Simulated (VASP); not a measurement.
**HgS (space group F-43m): computed properties**

All values below come from r2SCAN+rVV10, VASP's PBE PAW potentials (set 64) (plane waves; VASP 6.6.1).

For HgS, the space group comes out as F-43m (216). The cell is a = 5.9084 Å, b = 5.9084 Å, c = 5.9084 Å, α = 90.00°, β = 90.00°, γ = 90.00° and the volume per atom comes out as 25.78 Å³/atom. The band gap (over mesh and band path) is none (metal, semimetal or under 0.01 eV) and the density is 7.49 g/cm³.

```cif
data_HgS
_chemical_formula_sum 'Hg1 S1'
_space_group_name_H-M_alt 'P 1'
_space_group_IT_number 1
_cell_length_a 4.17790
_cell_length_b 4.17790
_cell_length_c 4.17790
_cell_angle_alpha 60.000
_cell_angle_beta 60.000
_cell_angle_gamma 60.000
loop_
_space_group_symop_operation_xyz
  'x, y, z'
loop_
_atom_site_label
_atom_site_type_symbol
_atom_site_fract_x
_atom_site_fract_y
_atom_site_fract_z
_atom_site_occupancy
Hg1 Hg 0.00000 0.00000 0.00000 1
S1 S 0.25000 0.25000 0.25000 1
```

Unless said otherwise, spin-orbit coupling is left out, though it shifts the bands of the heavy elements here.

The structure comes from a measured HgS entry (F-43m) of the Crystallography Open Database, whose conditions weren't checked. It was relaxed first. Symmetry was kept, so distortions that lower it aren't found.
